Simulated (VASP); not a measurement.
# MnBi2Se4 (R-3m) in VASP: single point with r2SCAN

Aim: the single point of MnBi2Se4 with r2SCAN.

Program: VASP 6.6.1. These are calculated values, not measurements. Logs are shortened: lines on timing, memory, paths and dates and some standing lists are left out, and cuts for length are marked.

## Step 1: The cell of the first run

It takes space group R-3m (No. 166, trigonal). The conventional cell has a = 3.901 Å, b = 3.901 Å, c = 40.544 Å, α = 90.00°, β = 90.00°, γ = 120.00°. Mn (site symmetry -3m) has 6 Se at 2.54 Å within 3.4 Å. Bi (site symmetry 3m) has 6 Se at 2.77 to 3.23 Å within 3.7 Å. Within 3.7 Å of Se (site symmetry 3m) lie 3 Bi at 2.77 Å. Within 3.4 Å of Se (site symmetry 3m) lie 3 Mn at 2.54 Å and 3 Bi at 3.23 Å and 3 Se at 3.26 Å.

## Step 2: Single point, r2SCAN

The input, POSCAR:

```
MnBi2Se4
1.0
    1.9507130314      3.3787340814      0.0000000868
   -1.9507130314      3.3787340814      0.0000000868
    0.0000000000     -2.2524897349     13.5147474653
Mn Bi Se
1 2 4
Direct
    0.0000000000      0.0000000000      0.0000000000
    0.4193121413      0.4193121413      0.2579364240
    0.5806878587      0.5806878587      0.7420635760
    0.1257342564      0.1257342564      0.3772027691
    0.8742657436      0.8742657436      0.6227972309
    0.3043538307      0.3043538307      0.9130614920
    0.6956461693      0.6956461693      0.0869385080
```

The input, INCAR.step1:

```
SYSTEM = MnBi2Se4
PREC = Accurate
ENCUT = 520
ISMEAR = -1
SIGMA = 0.1
LREAL = .FALSE.
LASPH = .TRUE.
NELM = 80
NBANDS = 42
NELECT = 66.0
GGA = PE
ALGO = Normal
EDIFF = 1E-4
LWAVE = .TRUE.
LCHARG = .FALSE.
```

The input, INCAR.step2:

```
SYSTEM = MnBi2Se4
PREC = Accurate
ENCUT = 520
EDIFF = 1E-7
ISMEAR = -1
SIGMA = 0.1
LREAL = .FALSE.
LASPH = .TRUE.
NELM = 80
ALGO = Normal
ISIF = 2
LWAVE = .FALSE.
LCHARG = .TRUE.
METAGGA = R2SCAN
LMIXTAU = .TRUE.
LELF = .TRUE.
LVHAR = .TRUE.
NBANDS = 42
NELECT = 66.0
ISTART = 1
```

The input, KPOINTS:

```
Automatic mesh
0
G
  5 5 5
  0 0 0
```

Potentials or basis: VASP PAW PBE potentials, release 64 (Mn_pv, Bi_d, Se).

Started as:

```console
> cat potpaw_PBE.64/Mn_pv/POTCAR potpaw_PBE.64/Bi_d/POTCAR potpaw_PBE.64/Se/POTCAR > POTCAR
> cp INCAR.step1 INCAR
> mpirun -np 1 vasp_std > vasp.out
> cp INCAR.step2 INCAR
> mpirun -np 1 vasp_std > vasp.out
```

OUTCAR:

```text
SYSTEM = MnBi2Se4
   PREC = Accurate
   ENCUT = 520
   EDIFF = 1E-7
   ISMEAR = -1
   LREAL = .FALSE.
   LASPH = .TRUE.
   NELM = 80
   ISIF = 2
   METAGGA = R2SCAN
   NELECT = 66.0
   ISTART = 1

 ion  position               nearest neighbor table
   1  0.000  0.000  0.000-   7 2.54   7 2.54   6 2.54   6 2.54   6 2.54   7 2.54
   2  0.419  0.419  0.258-   4 2.77   4 2.77   4 2.77   7 3.23   7 3.23   7 3.23
   3  0.581  0.581  0.742-   5 2.77   5 2.77   5 2.77   6 3.23   6 3.23   6 3.23
   4  0.126  0.126  0.377-   2 2.77   2 2.77   2 2.77
   5  0.874  0.874  0.623-   3 2.77   3 2.77   3 2.77
   6  0.304  0.304  0.913-   1 2.54   1 2.54   1 2.54   3 3.23   3 3.23   3 3.23
   7  0.696  0.696  0.087-   1 2.54   1 2.54   1 2.54   2 3.23   2 3.23   2 3.23

  LATTYP: Found a trigonal (rhomboedric) cell.
 ALAT       =    13.7011718132
 COS(alpha) =     0.9594583574

  Lattice vectors:

 A1 = (  -1.9507130314,   1.1262443465,  13.5147475521)
 A2 = (   0.0000000000,  -2.2524897349,  13.5147474653)
 A3 = (   1.9507130314,   1.1262443465,  13.5147475521)

Analysis of symmetry for initial positions (statically):
=====================================================================
 Subroutine PRICEL returns:
 Original cell was already a primitive cell.

 Routine SETGRP: Setting up the symmetry group for a
 trigonal (rhombohedral) supercell.

 Subroutine GETGRP returns: Found 12 space group operations
 (whereof 12 operations were pure point group operations)
 out of a pool of 12 trial point group operations.

The static configuration has the point symmetry D_3d.

Analysis of symmetry for dynamics (positions and initial velocities):
=====================================================================
 Subroutine PRICEL returns:
 Original cell was already a primitive cell.

 Routine SETGRP: Setting up the symmetry group for a
 trigonal (rhombohedral) supercell.

 Subroutine GETGRP returns: Found 12 space group operations
 (whereof 12 operations were pure point group operations)
 out of a pool of 12 trial point group operations.

The dynamic configuration has the point symmetry D_3d.

 Subroutine INISYM returns: Found 12 space group operations
 (whereof 12 operations are pure point group operations),
 and found     1 'primitive' translations

----------------------------------------------------------------------------------------

                                     Primitive cell

  volume of cell :     178.1498

  direct lattice vectors                    reciprocal lattice vectors
     1.950713031  3.378734081  0.000000087     0.256316532  0.147984418  0.024664418
    -1.950713031  3.378734081  0.000000087    -0.256316532  0.147984418  0.024664418
     0.000000000 -2.252489735 13.514747465     0.000000000 -0.000000002  0.073993243

  length of vectors
     3.901426063  3.901426063 13.701171813     0.296994758  0.296994758  0.073993243

  position of ions in fractional coordinates (direct lattice)
     0.000000000  0.000000000  0.000000000
     0.419312141  0.419312141  0.257936424
     0.580687859  0.580687859  0.742063576
     0.125734256  0.125734256  0.377202769
     0.874265744  0.874265744  0.622797231
     0.304353831  0.304353831  0.913061492
     0.695646169  0.695646169  0.086938508

  ion indices of the primitive-cell ions
   primitive index   ion index
                 1           1
                 2           2
                 3           3
                 4           4
                 5           5
                 6           6
                 7           7

----------------------------------------------------------------------------------------

 KPOINTS: Automatic mesh

Automatic generation of k-mesh.
 Grid dimensions read from file:
 generate k-points for:    5    5    5

 Generating k-lattice:

  Cartesian coordinates                     Fractional coordinates (reciprocal lattice)
     0.051263306  0.029596884  0.004932884     0.200000000  0.000000000 -0.000000000
    -0.051263306  0.029596884  0.004932884     0.000000000  0.200000000 -0.000000000
     0.000000000 -0.000000000  0.014798649     0.000000000  0.000000000  0.200000000

  Length of vectors
     0.059398952  0.059398952  0.014798649

  Shift w.r.t. Gamma in fractional coordinates (k-lattice)
     0.000000000  0.000000000  0.000000000

 Subroutine IBZKPT returns following result:
 ===========================================

 Found     19 irreducible k-points:

 Following reciprocal coordinates:
            Coordinates               Weight
  0.000000  0.000000  0.000000      1.000000
  0.200000  0.000000  0.000000      6.000000
  0.400000  0.000000  0.000000      6.000000
  0.200000  0.200000  0.000000      6.000000
  0.400000  0.200000  0.000000     12.000000
 -0.400000  0.200000  0.000000     12.000000
[... 11 lines left out ...]
  0.000000  0.000000  0.400000      2.000000
  0.200000  0.000000  0.400000      6.000000
   k-points           NKPTS =     19   k-points in BZ     NKDIM =     19   number of bands    NBANDS=     42
   number of dos      NEDOS =    301   number of ions     NIONS =      7
   total plane-waves  NPLWV =  97200
   dimension x,y,z NGX =    30 NGY =   30 NGZ =  108
   dimension x,y,z NGXF=    60 NGYF=   60 NGZF=  216
   ions per type =               1   2   4
   NGX,Y,Z   is equivalent  to a cutoff of  12.78, 12.78, 13.10 a.u.
   NGXF,Y,Z  is equivalent  to a cutoff of  25.57, 25.57, 26.21 a.u.
 SYSTEM =  MnBi2Se4
   PREC   = accura    normal or accurate (medium, high low for compatibility)
   ISTART =      1    job   : 0-new  1-cont  2-samecut
   ICHARG =      0    charge: 1-file 2-atom 10-const
   ISPIN  =      1    spin polarized calculation?
   LNONCOLLINEAR =      F non collinear calculations
   LSORBIT =      F    spin-orbit coupling
   LASPH  =      T    aspherical Exc in radial PAW
   ENCUT  =  520.0 eV  38.22 Ry    6.18 a.u.   7.25  7.25 25.48*2*pi/ulx,y,z
   NELM   =     80;   NELMIN=  2; NELMDL=  0     # of ELM steps
   EDIFF  = 0.1E-06   stopping-criterion for ELM
   LREAL  =      F    real-space projection
   EDIFFG = 0.1E-05   stopping-criterion for IOM
   NSW    =      0    number of steps for IOM
   IBRION =     -1    ionic relax: 0-MD 1-quasi-New 2-CG
   NFREE  =      0    steps in history (QN), initial steepest desc. (CG)
   ISIF   =      2    stress and relaxation
   ISYM   =      2    0-nonsym 1-usesym 2-fastsym
   POTIM  = 0.5000    time-step for ionic-motion
   TEBEG  =    0.0;   TEEND  =   0.0 temperature during run
   PSTRESS=    0.0 pullay stress
   NELECT =      66.0000    total number of electrons
   NUPDOWN=      -1.0000    fix difference up-down
   EMIN   =  10.00;   EMAX   =-10.00  energy-range for DOS
   EFERMI =   0.00;   METHOD = LEGACY
   ISMEAR =    -1;   SIGMA  =   0.10  broadening in eV -4-tet -1-fermi 0-gaus
   EFERMI_NEDOS =   21; number of points for ismear=-14 and -15
   IALGO  =     38    algorithm
   IMIX   =      4    mixing-type and parameters
     AMIX     =   0.40;   BMIX     =  1.00
     AMIX_MAG =   1.60;   BMIX_MAG =  1.00
  volume/ion in A,a.u.               =      25.45       171.74
  Fermi-wavevector in a.u.,A,eV,Ry     =   1.175784  2.221910 18.809633  1.382469
  Thomas-Fermi vector in A             =   2.312159
   LORBIT       =      0    0 simple, 1 ext, 2 COOP (PROOUT), +10 PAW based schemes
   METAGGA = R2SCAN    functional components
   LHFCALC =     F    Hartree Fock is set to
   AEXX    =    0.0000 exact exchange contribution
   IVDW    =     0    specifies the selected vdW correction
   LEPSILON=     F    determine dielectric tensor
   LRPA    =     F    only Hartree local field effects (RPA)
 non-spin polarized calculation
  energy-cutoff  :      520.00
  volume of cell :      178.15
 maximum number of plane-waves:      4827
 NGX is ok and might be reduce to    30
   NGX = 15   NGY = 15   NGZ = 51

 number of electron      66.0000023 magnetization

 Free energy of the ion-electron system (eV)
  ---------------------------------------------------
  ext. energy  EPLUGINS =         0.00000000
  ---------------------------------------------------
  free energy    TOTEN  =      -195.23177770 eV

  energy without entropy =     -194.98724939  energy(sigma->0) =     -195.10951354

 E-fermi :   4.8904     XC(G=0): -10.1533

 val. band max:        4.8903223547   @ k =  -0.4000   0.2000   0.2000
 cond. band min:       4.9028402607   @ k =  -0.4000   0.2000   0.0000
 fundamental gap:      0.0125179060
 Fermi energy:         4.8903625096

 k-point     1 :       0.0000    0.0000    0.0000
  band No.  band energies     occupation
      1     -44.5316      2.00000
      2     -44.5308      2.00000
      3     -44.5063      2.00000
      4     -19.0305      2.00000
      5     -19.0305      2.00000
      6     -19.0305      2.00000
[... 34 lines left out ...]
     41       7.9863      0.00000
     42       7.9864      0.00000

 k-point     2 :       0.2000    0.0000    0.0000
  band No.  band energies     occupation
      1     -44.5331      2.00000
      2     -44.5314      2.00000
      3     -44.5061      2.00000
      4     -19.0384      2.00000
      5     -19.0384      2.00000
      6     -19.0134      2.00000
[... 34 lines left out ...]
     41       8.3766      0.00000
     42       8.5360      0.00000

 k-point     3 :       0.4000    0.0000    0.0000
  band No.  band energies     occupation
      1     -44.5356      2.00000
      2     -44.5320      2.00000
      3     -44.5057      2.00000
      4     -19.0553      2.00000
      5     -19.0552      2.00000
      6     -18.9968      2.00000
[... 34 lines left out ...]
     41       8.1291      0.00000
     42       8.5476      0.00000

 k-point     4 :       0.2000    0.2000    0.0000
  band No.  band energies     occupation
      1     -44.5325      2.00000
      2     -44.5320      2.00000
      3     -44.5061      2.00000
      4     -19.0384      2.00000
      5     -19.0384      2.00000
      6     -19.0134      2.00000
[... 619 lines left out ...]
     41       8.3816      0.00000
     42       8.7225      0.00000

 k-point    18 :       0.0000    0.0000    0.4000
  band No.  band energies     occupation
      1     -44.5316      2.00000
      2     -44.5308      2.00000
      3     -44.5063      2.00000
      4     -19.0305      2.00000
      5     -19.0305      2.00000
      6     -19.0305      2.00000
[... 34 lines left out ...]
     41       8.0405      0.00000
     42       8.0406      0.00000

 k-point    19 :       0.2000    0.0000    0.4000
  band No.  band energies     occupation
      1     -44.5331      2.00000
      2     -44.5314      2.00000
      3     -44.5061      2.00000
      4     -19.0384      2.00000
      5     -19.0384      2.00000
      6     -19.0134      2.00000
[... 34 lines left out ...]
     41       8.3649      0.00000
     42       8.4948      0.00000

------------------------ aborting loop because EDIFF is reached ----------------------------------------

  FORCE on cell =-STRESS in cart. coord.  units (eV):
  Direction    XX          YY          ZZ          XY          YZ          ZX
  --------------------------------------------------------------------------------------
  -------------------------------------------------------------------------------------
  Total      -10.5692266    -10.5692266    -10.5675752      0.0000000      0.0000000     -0.0000000
  in kB      -95.0535764    -95.0535765    -95.0387242      0.0000000      0.0000000     -0.0000000
  external PRESSURE =     -95.0486257 kB  Pullay stress =       0.0000000 kB

 VOLUME and BASIS-vectors are now :
 -----------------------------------------------------------------------------
  energy-cutoff  :      520.00
  volume of cell :      178.15
      direct lattice vectors                 reciprocal lattice vectors
     1.950713031  3.378734081  0.000000087     0.256316532  0.147984418  0.024664418
    -1.950713031  3.378734081  0.000000087    -0.256316532  0.147984418  0.024664418
     0.000000000 -2.252489735 13.514747465     0.000000000 -0.000000002  0.073993243

 POSITION                                       TOTAL-FORCE (eV/Angst)
 -----------------------------------------------------------------------------------
      0.00000      0.00000      0.00000         0.000000      0.000000      0.000000
      0.00000      2.25249      3.48595        -0.000000      0.000000     -0.022952
      0.00000      2.25249     10.02880        -0.000000     -0.000000      0.022952
      0.00000     -0.00000      5.09780        -0.000000     -0.000000      0.017151
      0.00000      4.50498      8.41695        -0.000000      0.000000     -0.017151
      0.00000     -0.00000     12.33980        -0.000000      0.000000     -0.004844
      0.00000      4.50498      1.17495        -0.000000     -0.000000      0.004844
 -----------------------------------------------------------------------------------
    total drift:                               -0.000000      0.000000      0.000000

  FREE ENERGIE OF THE ION-ELECTRON SYSTEM (eV)
  ---------------------------------------------------
  free  energy   TOTEN  =      -195.2317777030 eV

  energy  without entropy=     -194.9872493862  energy(sigma->0) =     -195.10951354
```

It took 23 min on 1 thread of Oxide Virtual Turin-like, shared host; peak memory 0.38 GiB.

What came out:

| Quantity | Value |
| --- | --- |
| Free energy | -195.2318 eV |
| Largest force | 0.023 eV/Å |

Forces in eV/Å, atoms in the order of the input:
```
Mn   0.000  0.000  0.000
Bi   0.000  0.000 -0.023
Bi   0.000  0.000  0.023
Se   0.000  0.000  0.017
Se   0.000  0.000 -0.017
Se   0.000  0.000 -0.005
Se   0.000  0.000  0.005
```

Caveat: the k points lie up to 0.37 Å⁻¹ apart; the cell carries a net charge on a neutralising background, which shifts energy and pressure; the cell is charged against a uniform background, so pressure and absolute levels hang on convention; the PAW data sets were made with another functional, which shifts forces and pressure a little; spin-orbit coupling is left out, which moves the levels of the heavy elements; the run has no spin polarisation; semilocal functionals often make such compounds metallic where correlation or magnetic order opens a gap, which also shifts bond lengths. Spin polarisation is off, so any magnetic state and its effect on volume and gap are missing.
